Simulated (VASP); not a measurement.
Calculation: PBEsol GGA, VASP's PBE PAW potentials (set 64) (plane waves; VASP 6.6.1).

Input for VASP

**INCAR**
```
SYSTEM=TiS2
PREC=Accurate; ENCUT=500; LREAL=F
LASPH=T
EDIFF=1E-6; NELM=100; ALGO=Normal
LMAXMIX=4
ISMEAR=1; SIGMA=0.1
GGA=PS
IBRION=2; NSW=40; ISIF=3
EDIFFG=-0.02
LWAVE=F; LCHARG=F
```

### POSCAR
```
TiS2
1
    1.6728540865    -2.8974686236    -0.0000000000
    1.6728540865     2.8974686236     0.0000000000
   -0.0000000000    -0.0000000000     5.6078808422
Ti S
1 2
Direct
  1.0000000000   1.0000000000   0.0000000000
  0.3333330000   0.6666670000   0.2548229553
  0.6666670000   0.3333330000   0.7451770447
```

KPOINTS:
```
kpoints
0
G
  11 11 6
0 0 0
```

POTCAR, in this order: Ti_sv S (PBE.64 set). Program: vasp_std.

Question: What will the output report for the number of irreducible k-points (NKPTS), largest plane-wave count, number of space-group operations, FFT grid (NGX, NGY, NGZ)?

Answer: 
- number of irreducible k-points (NKPTS) = 84
- largest plane-wave count = 1402
- number of space-group operations = 12
- FFT grid (NGX, NGY, NGZ) = 24 × 24 × 42

The compound is TiS2 in the 1T layered structure. It was relaxed first, which changed the volume by -5 %.
